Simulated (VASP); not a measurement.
The cell holds one Na (bcc) (211) slab, with vacuum along c, ions free to move until forces fall under 0.03 eV/Å, no reconstruction beyond this cell, dipole correction on.

```xyz
6
Lattice="3.6277 0.0000 0.0000 0.0000 5.9240 0.0000 0.0000 0.0000 25.0105" Properties=species:S:1:pos:R:3 pbc="T T T"
Na     2.2365     4.4430     8.4795
Na     0.2245     1.4810     9.8530
Na     1.1257     4.4430    11.7667
Na     2.5020     1.4810    13.2438
Na     3.4032     4.4430    15.1575
Na     1.3912     1.4810    16.5309
```

The numbers are results of PBE GGA, VASP's PBE PAW potentials (set 64) (plane waves; VASP), not measurements. Run with 400 eV cut-off, 8×5×1 Γ-centred mesh, first-order Methfessel-Paxton smearing of 0.10 eV, potentials Na_pv.

Slab and bulk use different k-meshes, so the surface energy is good to a few per cent at best.

**Question.** Predict its surface energy, work function, band gap (on the k-mesh).

**Answer.** 
```
Property                                                     Value
------------------------  ----------------------------------------
surface energy                                           0.23 J/m²
work function                                              2.75 eV
band gap (on the k-mesh)  none (metal, semimetal or under 0.01 eV)
```

The cell is a thin slab with vacuum, built from Na (bcc): (211) face.
